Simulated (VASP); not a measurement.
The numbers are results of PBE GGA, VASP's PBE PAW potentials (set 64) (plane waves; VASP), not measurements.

VASP input:

File KPOINTS:
```
Automatic
0
G
1 1 1
```

**INCAR**
```
ISYM=0
NELECT=283.0
LASPH=.True.   # aspherical one-centre terms
LMAXMIX=4   # l cut-off of mixed one-centre charges
LORBIT=11   # lm-projected
PREC=Normal
GGA=PE
NELM=100   # most electronic steps
LHYPERFINE=.True.
NELMIN=4
LCHARG=.False.
LREAL=Auto   # projection in real space or not
SIGMA=0.05
MAGMOM=71*0.0423
NUPDOWN=3
SYSTEM=Ga35N35Si
ENCUT=400   # plane-wave cut-off (eV)
ALGO=Fast
LWAVE=.True.
ISPIN=2   # spin-polarised
EDIFF=1E-6   # SCF stop (eV)
ISMEAR=0   # Gaussian
```

File POSCAR:
```
Ga35N35Si
21.1125680
  0.2305886187  -0.3993911976   0.0000000000
  0.2305886187   0.3993911976   0.0000000000
  0.0000000000   0.0000000000   0.4999999991
Ga N Si
35 35 1
Cartesian
  0.0763079644  -0.0440032599   0.1241805501
  0.0768274149   0.0445622644   0.4990284332
  0.0778121964  -0.0443737519   0.3740011851
  0.0780902039   0.0464426333   0.2469331294
  0.1484771016   0.0914587103   0.1274237238
  0.1534803621   0.1772416800   0.4990600609
  0.1556853167   0.0875546443   0.3727453543
  0.1526159728   0.1755297608   0.2473197919
  0.2298173121   0.2220088270   0.1241696910
  0.2307787863   0.3104599966   0.4996631973
  0.2310631854   0.2209954883   0.3741778459
  0.2312915033   0.3102242736   0.2498918361
  0.1530415976  -0.1772009157   0.1252840630
  0.1537814597  -0.0885422749   0.0004569058
  0.1541261338  -0.1777847433   0.3753131906
  0.1539774766  -0.0874968484   0.2509520596
  0.2295840619  -0.0419835510   0.1264067145
  0.2293618174   0.0449178614   0.0013902706
  0.2322445482  -0.0463154171   0.3759233234
  0.3047304867   0.0882015865   0.1263555638
  0.3072348400   0.1771343527   0.0005671784
  0.3099235502   0.0882662629   0.3759769297
  0.3064811766   0.1766389881   0.2509212016
  0.2288013194  -0.3102885971   0.1243693732
  0.2305157531  -0.2219195598   0.4997375512
  0.2321496347  -0.3108343980   0.3742129416
  0.2295269943  -0.2213390219   0.2500488498
  0.3061974642  -0.1764448940   0.1244108977
  0.3072189556  -0.0886389114   0.0006875925
  0.3083785992  -0.1787547707   0.3742790112
  0.3093465804  -0.0887631135   0.2512063668
  0.3839541231  -0.0443027565   0.1249463716
  0.3840291272   0.0443548380   0.0005557620
  0.3856256818  -0.0451731551   0.3755977560
  0.3852078449   0.0426561983   0.2512299266
  0.0779181187  -0.0430609032   0.2183586046
  0.0745270443   0.0443754518   0.0926696956
  0.0770285919  -0.0442086011   0.4682434562
  0.0787689934   0.0445457968   0.3412365669
  0.1524553571   0.1791487504   0.0927613647
  0.1539295866   0.0885207277   0.4669584716
  0.1545193504   0.1757293880   0.3414734530
  0.2299512375   0.2202567182   0.2183654465
  0.2302745782   0.3106897513   0.0936758695
  0.2304882118   0.2215236488   0.4683664342
  0.2316979803   0.3099424205   0.3437131193
  0.1525950688  -0.1768681407   0.2194387793
  0.1539376651  -0.0880636018   0.0950193379
  0.1533495962  -0.1774167177   0.4694383747
  0.1549168834  -0.0889570081   0.3444171054
  0.2320620787  -0.0372496075   0.2233091948
  0.2265566207   0.0465453042   0.0963233479
  0.2306187917  -0.0437160278   0.4696484283
  0.2348370613   0.0419265362   0.3399121039
  0.3020716678   0.0838725065   0.2232749651
  0.3068515087   0.1768167001   0.0951034709
  0.3067647906   0.0882098877   0.4696728265
  0.3081769360   0.1765512281   0.3444100311
  0.2292543874  -0.3099763287   0.2186594198
  0.2297345535  -0.2215043480   0.0936789451
  0.2303929368  -0.3107968229   0.4684012186
  0.2308628724  -0.2220438397   0.3439177372
  0.3062364521  -0.1768518112   0.2187205046
  0.3057395740  -0.0871330947   0.0950823466
  0.3074408013  -0.1773817800   0.4684741956
  0.3089706413  -0.0898613505   0.3446683948
  0.3853446854  -0.0450187080   0.2189365395
  0.3819113654   0.0448156642   0.0949661984
  0.3843204725  -0.0445023793   0.4695852484
  0.3860024060   0.0436084525   0.3446908075
  0.2346971323   0.0420647934   0.2554083610
```

POTCAR, in this order: Ga N Si (PBE.64 set). Program: vasp_gam. Read from the step before: WAVECAR.

What VASP printed:

**OSZICAR**
```
       N       E                     dE             d eps       ncg     rms          rms(c)
DAV:   1    -0.427371053180E+03   -0.42737E+03   -0.10522E-06   544   0.264E-03    0.753E-04
RMM:   2    -0.427371053166E+03    0.14907E-07   -0.23466E-07   396   0.114E-03    0.416E-04
RMM:   3    -0.427371053154E+03    0.11945E-07   -0.37358E-08   174   0.493E-04    0.234E-04
RMM:   4    -0.427371053153E+03    0.63483E-09   -0.30189E-08   175   0.507E-04
   1 F= -.42737105E+03 E0= -.42735694E+03  d E =-.282198E-01  mag=     3.0000
```

### OUTCAR
```
------------------------ aborting loop because EDIFF is reached ----------------------------------------
  FORCE on cell =-STRESS in cart. coord.  units (eV):
  Direction    XX          YY          ZZ          XY          YZ          ZX
  --------------------------------------------------------------------------------------
  Total      -17.1002906    -20.1792896    -21.7006725     -2.8407883     -2.6433207      4.7699204
  in kB      -31.6121863    -37.3041299    -40.1166108     -5.2515791     -4.8865336      8.8178392
  external PRESSURE =     -36.3443090 kB  Pullay stress =       0.0000000 kB
  volume of cell :      866.68
      direct lattice vectors                 reciprocal lattice vectors
     4.868317893 -8.432173817  0.000000000     0.102704879 -0.059296690  0.000000000
     4.868317893  8.432173817  0.000000000     0.102704879  0.059296690  0.000000000
     0.000000000  0.000000000 10.556283981     0.000000000  0.000000000  0.094730305
 POSITION                                       TOTAL-FORCE (eV/Angst)
 -----------------------------------------------------------------------------------
      1.61106     -0.92902      2.62177        -0.007085      0.005555      0.001954
      1.62202      0.94082     10.53577        -0.003089     -0.000486      0.001292
      1.64282     -0.93684      7.89613         0.007314     -0.007977      0.009294
      1.64868      0.98052      5.21339         0.003522     -0.003974      0.007015
      3.13473      1.93093      2.69024         0.005503      0.000680      0.001977
      3.24036      3.74203     10.53644         0.008846      0.002639     -0.016593
      3.28692      1.84850      7.86961         0.014178     -0.010114      0.009125
      3.22212      3.70588      5.22156         0.004694      0.000897      0.001450
      4.85203      4.68718      2.62154        -0.008064     -0.001627      0.002224
      4.87233      6.55461     10.54917         0.001518      0.000787      0.004769
      4.87834      4.66578      7.89986         0.008559     -0.001233     -0.003640
      4.88316      6.54963      5.27586         0.007016     -0.006816      0.004130
      3.23110     -3.74117      2.64507        -0.001770     -0.003330     -0.005429
      3.24672     -1.86935      0.00965        -0.003221      0.005219     -0.000026
      3.25400     -3.75349      7.92383         0.000853     -0.002450      0.001086
      3.25086     -1.84728      5.29824        -0.001007     -0.000995     -0.007331
      4.84711     -0.88638      2.66877        -0.008255      0.017712     -0.002824
      4.84242      0.94833      0.02935        -0.005817      0.001305     -0.000680
      4.90328     -0.97784      7.93671         0.000741     -0.000471      0.001703
      6.43364      1.86216      2.66769        -0.011295      0.001549     -0.002225
      6.48652      3.73976      0.01197        -0.011179     -0.000680      0.008729
      6.54328      1.86353      7.93784         0.000228     -0.000568     -0.003897
      6.47060      3.72930      5.29759         0.000708      0.005800      0.001780
      4.83058     -6.55099      2.62576        -0.004547     -0.001907      0.002002
      4.86678     -4.68529     10.55074        -0.002159     -0.000895      0.012928
      4.90127     -6.56251      7.90060        -0.006536      0.001713      0.004582
      4.84590     -4.67304      5.27917        -0.002253      0.001642      0.002236
      6.46461     -3.72520      2.62663         0.000326      0.003727     -0.000955
      6.48618     -1.87140      0.01452         0.000412      0.000631     -0.004729
      6.51066     -3.77397      7.90199         0.002090      0.005257      0.002381
      6.53110     -1.87402      5.30361        -0.001174      0.003473      0.000002
      8.10626     -0.93534      2.63794         0.004535      0.001286     -0.002225
      8.10784      0.93644      0.01173         0.002141      0.002721      0.000339
      8.14155     -0.95372      7.92983         0.003674      0.005502      0.000461
      8.13273      0.90058      5.30411         0.002874      0.000653     -0.001134
      1.64505     -0.90913      4.61011         0.000222     -0.003544      0.002434
      1.57346      0.93688      1.95650        -0.001405      0.007376      0.002082
      1.62627     -0.93336      9.88582        -0.000289     -0.002776     -0.002695
      1.66302      0.94048      7.20438         0.000531     -0.001121     -0.000560
      3.21872      3.78229      1.95843        -0.010971     -0.001135      0.007829
      3.24985      1.86890      9.85869        -0.003368      0.002483     -0.002954
      3.26230      3.71010      7.20938         0.004427      0.007204      0.000212
      4.85486      4.65018      4.61026        -0.005091      0.001554      0.002673
      4.86169      6.55946      1.97774        -0.003443      0.003446     -0.000495
      4.86620      4.67693      9.88842        -0.001159     -0.003956      0.001124
      4.89174      6.54368      7.25667        -0.003558     -0.000526      0.000500
      3.22167     -3.73414      4.63292         0.008305     -0.002800     -0.001990
      3.25002     -1.85925      2.00610        -0.008161     -0.006190      0.000094
      3.23760     -3.74572      9.91105         0.002983      0.001474     -0.000793
      3.27069     -1.87811      7.27153        -0.000729     -0.002811      0.001002
      4.89943     -0.78643      4.71463         0.003159     -0.005966      0.000076
      4.78319      0.98269      2.03363        -0.001908     -0.005225     -0.003696
      4.86895     -0.92296      9.91548         0.001831     -0.007227     -0.003322
      4.95801      0.88518      7.17642        -0.005939     -0.000620     -0.008470
      6.37751      1.77076      4.71391         0.000668      0.003343     -0.003963
      6.47842      3.73305      2.00788         0.002588      0.009330     -0.002338
      6.47659      1.86234      9.91600         0.003673      0.006740     -0.001011
      6.50641      3.72745      7.27138         0.004662     -0.002231      0.001893
      4.84015     -6.54440      4.61646         0.003717      0.001942     -0.000586
      4.85029     -4.67653      1.97780        -0.000830     -0.003271     -0.006026
      4.86419     -6.56172      9.88915         0.002593      0.007340      0.001191
      4.87411     -4.68792      7.26099         0.005562     -0.005007     -0.006153
      6.46544     -3.73380      4.61775         0.001602     -0.001104     -0.001064
      6.45495     -1.83960      2.00743         0.000511     -0.006934     -0.001149
      6.49086     -3.74498      9.89069        -0.002286     -0.002844     -0.000150
      6.52316     -1.89720      7.27683         0.000556     -0.010076     -0.006181
      8.13562     -0.95046      4.62231        -0.006618     -0.002888     -0.000441
      8.06313      0.94617      2.00498         0.000969      0.004397      0.001948
      8.11399     -0.93956      9.91415        -0.000965      0.001563     -0.000109
      8.14950      0.92069      7.27731         0.003065     -0.005062     -0.002864
      4.95506      0.88810      5.39233         0.002813     -0.000107      0.004181
 -----------------------------------------------------------------------------------
    total drift:                               -0.001583     -0.053392      0.004325
  FREE ENERGIE OF THE ION-ELECTRON SYSTEM (eV)
  ---------------------------------------------------
  free  energy   TOTEN  =      -427.3710531530 eV

  energy  without entropy=     -427.3428333884  energy(sigma->0) =     -427.35694327

 total charge

# of ion       s       p       d       tot
------------------------------------------
    1        0.992   1.338   0.355   2.685
    2        0.993   1.337   0.353   2.683
    3        0.991   1.323   0.347   2.661
    4        1.012   1.164   0.267   2.443
    5        1.028   1.177   0.256   2.462
    6        0.993   1.336   0.353   2.681
    7        0.989   1.298   0.341   2.628
    8        1.012   1.165   0.268   2.445
    9        0.992   1.338   0.355   2.685
   10        0.991   1.329   0.348   2.669
   11        0.991   1.323   0.347   2.661
   12        0.995   1.304   0.337   2.637
   13        0.991   1.329   0.350   2.670
...
```
(Selected blocks of OUTCAR.)

File OUTCAR:
```
 val. band max:        4.6581847584   @ k =   0.0000   0.0000   0.0000

 cond. band min:       2.5892606201   @ k =   0.0000   0.0000   0.0000


 Fermi energy:         4.9112106549

 spin component 1

 k-point     1 :       0.0000    0.0000    0.0000
  band No.  band energies     occupation
      1     -12.9778      1.00000
      2     -12.3186      1.00000
      3     -12.0519      1.00000
      4     -11.8810      1.00000
      5     -11.7509      1.00000
      6     -11.6161      1.00000
      7     -11.6096      1.00000
      8     -11.5897      1.00000
      9     -11.4898      1.00000
     10     -11.2611      1.00000
     11     -11.1806      1.00000
     12     -11.1703      1.00000
     13     -10.9688      1.00000
     14     -10.9612      1.00000
     15     -10.9591      1.00000
     16     -10.9468      1.00000
     17     -10.9415      1.00000
     18     -10.9386      1.00000
     19     -10.9366      1.00000
     20     -10.9121      1.00000
     21     -10.7848      1.00000
     22     -10.6346      1.00000
     23     -10.5099      1.00000
     24     -10.4072      1.00000
     25     -10.2448      1.00000
     26     -10.2260      1.00000
     27     -10.2147      1.00000
     28     -10.2130      1.00000
     29     -10.1936      1.00000
     30     -10.1868      1.00000
     31     -10.1570      1.00000
     32     -10.1417      1.00000
     33     -10.1006      1.00000
     34     -10.0938      1.00000
     35     -10.0769      1.00000
     36      -4.3886      1.00000
     37      -3.9874      1.00000
     38      -3.5220      1.00000
     39      -3.3898      1.00000
     40      -3.2680      1.00000
     41      -3.2608      1.00000
     42      -3.2283      1.00000
     43      -3.1182      1.00000
     44      -3.0829      1.00000
     45      -3.0480      1.00000
     46      -3.0319      1.00000
     47      -3.0219      1.00000
     48      -2.9752      1.00000
     49      -2.8736      1.00000
...
```

At this cut-off the stress carries a Pulay error, which pulls relaxed volumes low. The cell is charged, with a uniform compensating background.  The supercell is sampled at Γ alone, which is coarse: total energies, pressure and levels can be off, energies of defects by several tenths of an eV.

The cell is a supercell with a defect, built from GaN (wurtzite): Si_Ga-vac_N, charge +1. Its total moment is held at 3 μB (NUPDOWN=3), a high-spin excited state and not the ground state: the spin-down hole, which smearing spreads over nearly degenerate, partly filled levels, lies below filled spin-up levels, so the printed band edges overlap and give no gap.
